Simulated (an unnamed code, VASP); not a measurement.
**GaP (GaP(110)): VASP beside the unnamed code**

Wanted: the spread between two codes on one cell, functional and k mesh. The structure shown is the end of the VASP relaxation below.

Program: the unnamed code. Level of theory: plane waves, with VASP 6.6.1 beside it; single point at PBE and band structure at PBE. Results are calculated unless marked as measured.

### Step 1. The starting structure

The cell holds 18 atoms: 9 Ga and 9 P. Its edges and angles: a = 4.030 Å, b = 5.700 Å, c = 31.438 Å, α = 90.0°, β = 90.0°, γ = 90.0°. It derives from GaP. As first built, before any earlier steps moved the atoms: 9 layers, strained by +3 % in the plane. Vacuum lies along c.

### Step 2. VASP: relaxation, PBE

This run makes the geometry at which the two programs are then compared.

Lines of VASP's logs that name or quote its potential files are left out.

The input, INCAR:

```
SYSTEM = GaP
PREC = Normal
ENCUT = 320
EDIFF = 1E-05
NELM = 120
ISMEAR = 0
SIGMA = 0.03
LREAL = Auto
ALGO = Fast
GGA = PE
NBANDS = 54
LORBIT = 11
LWAVE = .FALSE.
LCHARG = .FALSE.
KPAR = 2
NCORE = 2
IBRION = 2
NSW = 60
ISIF = 2
EDIFFG = -0.03
POTIM = 0.4
MAXMIX = 40
IDIPOL = 3
LDIPOL = .TRUE.
DIPOL = 0.5 0.5 0.5
```

The input, POSCAR:

```
GaP
1.0
    4.0304553866      0.0000000000      0.0000000000
    0.0000000000      5.6999246702      0.0000000000
    0.0000000000      0.0000000000     31.4376076612
Ga P
9 9
Direct
    0.0000000000      0.0000000000      0.2544722900
    0.5000000000      0.5000000000      0.3158542200
    0.0000000000      0.0000000000      0.3772361400
    0.5000000000      0.5000000000      0.4386180700
    0.0000000000      0.0000000000      0.5000000000
    0.5000000000      0.5000000000      0.5613819300
    0.0000000000      0.0000000000      0.6227638600
    0.5000000000      0.5000000000      0.6841457800
    0.0000000000      0.0000000000      0.7455277100
    0.0000000000      0.7500000000      0.3158542200
    0.5000000000      0.2500000000      0.2544722900
    0.0000000000      0.7500000000      0.4386180700
    0.5000000000      0.2500000000      0.3772361400
    0.0000000000      0.7500000000      0.5613819300
    0.5000000000      0.2500000000      0.5000000000
    0.0000000000      0.7500000000      0.6841457800
    0.5000000000      0.2500000000      0.6227638600
    0.5000000000      0.2500000000      0.7455277100
```

The input, KPOINTS:

```
Automatic mesh
0
Gamma
6 4 1
0 0 0
```

PAW data sets: Ga and P (PBE family, release 64).

The run is started by

```console
> mpirun -np 4 vasp_std
```

Numbers of over 12 decimals in the logs are rounded to 6 here.

Output:

```text
[banner, memory and clock lines left out]
running    4 mpi-ranks, on    1 nodes
 distrk:  each k-point on    2 cores,    2 groups
 distr:  one band on    2 cores,    1 groups

 POSCAR found type information on POSCAR GaP
 POSCAR found :  2 types and      18 ions
 LDA part: xc-table for (Slater+PW92), standard interpolation
 POSCAR, INCAR and KPOINTS ok, starting setup
 FFT: planning ... GRIDC
 FFT: planning ... GRID_SOFT
 FFT: planning ... GRID
 WAVECAR not read
 entering main loop
       N       E                     dE             d eps       ncg     rms          rms(c)
DAV:   1     0.288844540366E+03    0.28884E+03   -0.18876E+04  1296   0.692E+02
DAV:   2    -0.452237572217E+02   -0.33407E+03   -0.32170E+03  1720   0.154E+02
DAV:   3    -0.797464624981E+02   -0.34523E+02   -0.34061E+02  1576   0.504E+01
DAV:   4    -0.811701547381E+02   -0.14237E+01   -0.14186E+01  1784   0.116E+01
DAV:   5    -0.812166742988E+02   -0.46520E-01   -0.46483E-01  1742   0.199E+00    0.136E+01
RMM:   6    -0.783478052898E+02    0.28689E+01   -0.41100E+00  1296   0.435E+00    0.799E+00
RMM:   7    -0.781162706830E+02    0.23153E+00   -0.43114E+00  1296   0.440E+00    0.261E+00
RMM:   8    -0.780216870234E+02    0.94584E-01   -0.76479E-01  1296   0.228E+00    0.650E-01
RMM:   9    -0.779983754887E+02    0.23312E-01   -0.64576E-02  1334   0.817E-01    0.274E-01
RMM:  10    -0.780018709588E+02   -0.34955E-02   -0.24114E-02  1510   0.398E-01    0.222E-01
RMM:  11    -0.780016959095E+02    0.17505E-03   -0.56349E-03  1298   0.201E-01    0.808E-02
RMM:  12    -0.780022943904E+02   -0.59848E-03   -0.15816E-03  1378   0.116E-01    0.535E-02
RMM:  13    -0.780025064965E+02   -0.21211E-03   -0.43578E-04  1452   0.551E-02    0.326E-02
RMM:  14    -0.780027430531E+02   -0.23656E-03   -0.26354E-04  1279   0.356E-02    0.216E-02
RMM:  15    -0.780027757567E+02   -0.32704E-04   -0.50579E-05  1011   0.174E-02    0.919E-03
RMM:  16    -0.780029081272E+02   -0.13237E-03   -0.33788E-05   964   0.135E-02    0.115E-02
RMM:  17    -0.780029400561E+02   -0.31929E-04   -0.23862E-05   915   0.919E-03    0.448E-03
RMM:  18    -0.780029699161E+02   -0.29860E-04   -0.13458E-05   895   0.765E-03    0.573E-03
RMM:  19    -0.780029876085E+02   -0.17692E-04   -0.36462E-06   814   0.411E-03    0.183E-03
RMM:  20    -0.780030096918E+02   -0.22083E-04   -0.11769E-06   550   0.268E-03    0.187E-03
RMM:  21    -0.780030292870E+02   -0.19595E-04   -0.99673E-07   551   0.277E-03    0.147E-03
RMM:  22    -0.780030359041E+02   -0.66171E-05   -0.92343E-07   602   0.279E-03
   1 F= -.78003036E+02 E0= -.78003036E+02  d E =-.780030E+02
[... from here on, the cycles between the ionic steps are left out ...]
   2 F= -.78561423E+02 E0= -.78561423E+02  d E =-.558387E+00
  10 F= -.79515700E+02 E0= -.79515700E+02  d E =-.197802E-01
  11 F= -.79526971E+02 E0= -.79526971E+02  d E =-.112710E-01
  12 F= -.79528815E+02 E0= -.79528815E+02  d E =-.131146E-01
  13 F= -.79528956E+02 E0= -.79528956E+02  d E =-.132557E-01
  14 F= -.79532299E+02 E0= -.79532299E+02  d E =-.334321E-02
  15 F= -.79532436E+02 E0= -.79532436E+02  d E =-.348033E-02
  16 F= -.79535510E+02 E0= -.79535510E+02  d E =-.307337E-02
  17 F= -.79537032E+02 E0= -.79537032E+02  d E =-.459536E-02
  18 F= -.79539023E+02 E0= -.79539023E+02  d E =-.199107E-02
  19 F= -.79540963E+02 E0= -.79540963E+02  d E =-.393091E-02
 curvature:  -6.39 expect dE=-0.572E-02 dE for cont linesearch -0.366E-06
 trial: gam=-0.00539 g(F)=  0.895E-03 g(S)=  0.000E+00 ort = 0.276E-04 (trialstep = 0.122E+01)
 search vector abs. value=  0.895E-03
 bond charge predicted
       N       E                     dE             d eps       ncg     rms          rms(c)
DAV:   1    -0.795416767339E+02   -0.70863E-03   -0.14522E-02  1528   0.354E-01    0.676E-02
RMM:   2    -0.795418150741E+02   -0.13834E-03   -0.11195E-03  1296   0.115E-01    0.863E-02
RMM:   3    -0.795417771152E+02    0.37959E-04   -0.20601E-04  1310   0.513E-02    0.209E-02
RMM:   4    -0.795417752490E+02    0.18661E-05   -0.75604E-05  1295   0.282E-02
  20 F= -.79541775E+02 E0= -.79541775E+02  d E =-.812641E-03
 trial-energy change:   -0.000813  1 .order   -0.000783   -0.001092   -0.000473
 step:   2.1548(harm=  2.1548)  dis= 0.00392  next Energy=   -79.541926 (dE=-0.964E-03)
 reached required accuracy - stopping structural energy minimisation
```

Parts of OUTCAR (step 2):

```text
ion  position               nearest neighbor table
   1  0.000  0.000  0.254-  10 2.40  11 2.47  11 2.47
   2  0.500  0.500  0.316-  13 2.40  11 2.40  10 2.47  10 2.47
   3  0.000  0.000  0.377-  10 2.40  12 2.40  13 2.47  13 2.47
   4  0.500  0.500  0.439-  13 2.40  15 2.40  12 2.47  12 2.47
   5  0.000  0.000  0.500-  12 2.40  14 2.40  15 2.47  15 2.47
   6  0.500  0.500  0.561-  17 2.40  15 2.40  14 2.47  14 2.47
   7  0.000  0.000  0.623-  16 2.40  14 2.40  17 2.47  17 2.47
   8  0.500  0.500  0.684-  17 2.40  18 2.40  16 2.47  16 2.47
   9  0.000  0.000  0.746-  16 2.40  18 2.47  18 2.47
  10  0.000  0.750  0.316-   3 2.40   1 2.40   2 2.47   2 2.47
  11  0.500  0.250  0.254-   2 2.40   1 2.47   1 2.47
  12  0.000  0.750  0.439-   3 2.40   5 2.40   4 2.47   4 2.47
  13  0.500  0.250  0.377-   2 2.40   4 2.40   3 2.47   3 2.47
  14  0.000  0.750  0.561-   7 2.40   5 2.40   6 2.47   6 2.47
  15  0.500  0.250  0.500-   4 2.40   6 2.40   5 2.47   5 2.47
  16  0.000  0.750  0.684-   7 2.40   9 2.40   8 2.47   8 2.47
  17  0.500  0.250  0.623-   8 2.40   6 2.40   7 2.47   7 2.47
  18  0.500  0.250  0.746-   8 2.40   9 2.47   9 2.47

  LATTYP: Found a simple orthorhombic cell.
 ALAT       =     4.0304553866
 B/A-ratio  =     1.4142135624
 C/A-ratio  =     7.8000138063

 Subroutine GETGRP returns: Found  4 space group operations
 (whereof  4 operations were pure point group operations)

The static configuration has the point symmetry C_2v.

 Found     12 irreducible k-points:

   k-points           NKPTS =     12   k-points in BZ     NKDIM =     12   number of bands    NBANDS=     54

   dimension x,y,z NGX =    18 NGY =   28 NGZ =  140
   dimension x,y,z NGXF=    36 NGYF=   56 NGZF=  280

   ENCUT  =  320.0 eV  23.52 Ry    4.85 a.u.   5.88  8.31 45.85*2*pi/ulx,y,z

   NELECT =      72.0000    total number of electrons

 k-points in reciprocal lattice and weights: Automatic mesh
   0.00000000  0.00000000  0.00000000       0.042
   0.16666667  0.00000000  0.00000000       0.083
   0.33333333  0.00000000  0.00000000       0.083
   0.50000000  0.00000000  0.00000000       0.042
   0.00000000  0.25000000  0.00000000       0.083
   0.16666667  0.25000000  0.00000000       0.167
   0.33333333  0.25000000  0.00000000       0.167
   0.50000000  0.25000000  0.00000000       0.083
   0.00000000  0.50000000  0.00000000       0.042
   0.16666667  0.50000000  0.00000000       0.083
   0.33333333  0.50000000  0.00000000       0.083
   0.50000000  0.50000000  0.00000000       0.042

 dipolmoment           0.000000      0.000000      0.000000 electrons x Angstroem

 average (electrostatic) potential at core
       1 -18.2572       2 -18.0073       3 -18.0952       4 -18.0598       5 -18.0801
       6 -18.0598       7 -18.0952       8 -18.0073       9 -18.2572      10 -89.0017
      11 -88.5549      12 -89.0063      13 -88.9487      14 -89.0063      15 -88.9755
      16 -89.0017      17 -88.9487      18 -88.5549

 E-fermi :  -0.9752

 k-point     1 :       0.0000    0.0000    0.0000
  band No.  band energies     occupation
    ...
     32      -1.3930      2.00000
     33      -1.2133      2.00000
     34      -1.1939      2.00000
     35      -1.1327      2.00000
     36      -1.1049      2.00000
     37       0.2759      0.00000
     38       0.6112      0.00000
     39       0.6420      0.00000
     40       0.8954      0.00000
     41       0.9932      0.00000
    ...

 k-point     2 :       0.1667    0.0000    0.0000
  band No.  band energies     occupation
    ...
     32      -2.1177      2.00000
     33      -1.8826      2.00000
     34      -1.7440      2.00000
     35      -1.4861      2.00000
     36      -1.1794      2.00000
     37       1.1881      0.00000
     38       1.3671      0.00000
     39       1.5319      0.00000
     40       1.7536      0.00000
     41       1.8121      0.00000
    ...

 k-point     3 :       0.3333    0.0000    0.0000
  band No.  band energies     occupation
    ...
     32      -2.5595      2.00000
     33      -2.4563      2.00000
     34      -2.0444      2.00000
     35      -1.7023      2.00000
     36      -1.3982      2.00000
     37       0.6033      0.00000
     38       0.7495      0.00000
     39       1.0277      0.00000
     40       1.3411      0.00000
     41       1.5348      0.00000
    ...

  Total      -14.4085377     -9.1009871     -0.4515335      0.0000000      0.0000000      0.0000000
  in kB      -31.9637530    -20.1895370     -1.0016774      0.0000000      0.0000000      0.0000000
  external PRESSURE =     -17.7183225 kB  Pullay stress =       0.0000000 kB

  energy-cutoff  :      320.00
  volume of cell :      722.23
      direct lattice vectors                 reciprocal lattice vectors
     4.030455387  0.000000000  0.000000000     0.248110921  0.000000000  0.000000000
     0.000000000  5.699924670  0.000000000     0.000000000  0.175440915  0.000000000
     0.000000000  0.000000000 31.437607661     0.000000000  0.000000000  0.031809036

 POSITION                                       TOTAL-FORCE (eV/Angst)
 -----------------------------------------------------------------------------------
      0.00000      0.34867      8.45813         0.000000     -0.007478      0.003447
      2.01523      2.79595      9.85317         0.000000     -0.004096      0.023945
      0.00000      5.66402     11.87889        -0.000000     -0.012371     -0.024354
      2.01523      2.80531     13.77600         0.000000     -0.003732      0.005477
      0.00000      5.66528     15.71880         0.000000      0.024564     -0.000000
      2.01523      2.80531     17.66161         0.000000     -0.003732     -0.005477
      0.00000      5.66402     19.55872         0.000000     -0.012371      0.024354
      2.01523      2.79595     21.58444        -0.000000     -0.004096     -0.023945
      0.00000      0.34867     22.97948         0.000000     -0.007478     -0.003447
      4.03046      4.18628      9.93011         0.000000     -0.014152      0.011619
      2.01523      1.47317      7.83846         0.000000      0.016131      0.016617
      0.00000      4.20341     13.79257        -0.000000      0.010265      0.007192
      2.01523      1.36947     11.84027        -0.000000      0.006718     -0.013056
      0.00000      4.20341     17.64504        -0.000000      0.010265     -0.007192
      2.01523      1.36646     15.71880         0.000000     -0.007135     -0.000000
      0.00000      4.18628     21.50750         0.000000     -0.014152     -0.011619
      2.01523      1.36947     19.59733         0.000000      0.006718      0.013056
      2.01523      1.47317     23.59915         0.000000      0.016131     -0.016617
 -----------------------------------------------------------------------------------
    total drift:                                0.000000     -0.030644     -0.000006

  FREE ENERGIE OF THE ION-ELECTRON SYSTEM (eV)
  ---------------------------------------------------
  free  energy   TOTEN  =       -79.5417752490 eV

  energy  without entropy=      -79.5417752490  energy(sigma->0) =      -79.54177525

 reached required accuracy - stopping structural energy minimisation

 vacuum level on the upper side and lower side of the slab         4.036         4.036

 total charge
# of ion       s       p       d       tot
------------------------------------------
    1        1.133   1.006   0.114   2.252
    2        1.059   1.128   0.141   2.329
    3        1.060   1.132   0.136   2.328
    4        1.062   1.140   0.139   2.341
    5        1.061   1.136   0.138   2.334
    6        1.062   1.140   0.139   2.341
    7        1.060   1.132   0.136   2.328
    8        1.059   1.128   0.141   2.329
    9        1.133   1.006   0.114   2.252
   10        1.033   1.471   0.000   2.504
   11        1.071   1.404   0.000   2.475
   12        1.030   1.473   0.000   2.503
   13        1.032   1.468   0.000   2.500
   14        1.030   1.473   0.000   2.503
   15        1.030   1.473   0.000   2.503
   16        1.033   1.471   0.000   2.504
   17        1.032   1.468   0.000   2.500
   18        1.071   1.404   0.000   2.475
--------------------------------------------------
tot         19.052  23.052   1.198  43.302

[... 3 further parts left out ...]
```

The data set Ga keeps the semicore shell frozen, which is cheaper and a little less accurate.

(Continued in part 2 of 3.)

[Lines on the potential files, build, host, timing and source positions are cut from VASP's logs without a mark.]

[Logs are printed without paths, hosts, clocks, repeated set-up lines and the standing remarks that a program may print on its own settings, such as how far it seeks lower states.]

[Hosts, paths, dates, database ids (printed as entryN), source tags and the programs' standing remarks are cut or masked in the printed files.]
